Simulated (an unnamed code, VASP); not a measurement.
## GaF: VASP beside the unnamed code

```
Ga F
1.0
     0.00000    2.57696    2.57696
     2.57696    0.00000    2.57696
     2.57696    2.57696    0.00000
Ga F
1 1
Direct
  0.25000 0.25000 0.25000
  0.00000 0.00000 0.00000
```

The cell was built by a generator and needn't be a form met in nature.

Alike in both runs: task relaxation of cell and atoms; functional B3LYP; k mesh 5 × 5 × 5; occupations fermi-dirac, width 0.05 eV; no spin polarisation.

|  | VASP | unnamed code |
| --- | --- | --- |
| version | VASP 6.6.1 | unnamed code |
| potentials or method | VASP PAW PBE potentials, release 64 (Ga_d, F) | unnamed-code PAW |
| plane-wave cutoff (eV) | 600 | 420 |
| valence electrons in the cell | 20 | 20 |

The unnamed code gave:

```
gap on the k mesh at the Fermi level, each at its own relaxed structure (eV) : 4.25
relaxed volume (Å³/atom)                                                     : 23.81
relaxed cell length with the largest relative difference (Å)                 : 4.069
energy change over the relaxation (meV/atom)                                 : -264
```

Estimate VASP's values.

gap on the k mesh at the Fermi level, each at its own relaxed structure (eV): 4.20; relaxed volume (Å³/atom): 23.54; relaxed cell length with the largest relative difference (Å): 4.053; energy change over the relaxation (meV/atom): -262.

Caveats: the k mesh is coarse (spacing up to 0.42 Å⁻¹), so the values aren't converged, least of all with exact exchange; the volume moved by over 15 %; the PAW data sets were made with another functional, which shifts forces and pressure a little (VASP); an odd mesh through Γ misses points on the zone boundary, where band edges often lie (VASP); odd divisions of the mesh miss points on the zone boundary, where band edges often lie, so the gap on the mesh can be too wide (unnamed code); the plane-wave basis is chosen anew once the cell has moved, so the energies of steps on either side of that aren't comparable (unnamed code); the PAW data sets come from PBE, with cores solved anew for the run's functional, which leaves a small shift of forces and pressure (unnamed code).

How long it took:

|  | VASP | unnamed code |
| --- | --- | --- |
| wall time | not given | 88 s |
| run on | 1 core | 2 threads |
| processor | Intel Xeon Platinum 8488C (Sapphire Rapids) | AMD EPYC 7R13 (Zen 3) |
| GPUs | none | 1 NVIDIA H100 GPU |
| launch command | `mpirun -np 1 vasp_std > vasp.out` | not recorded |

Each time is that of a single run on a shared host, so it is rough. The unnamed code's time covers its whole relaxation, of 11 steps. The unnamed code was a development build. These times show the scale of the cost.
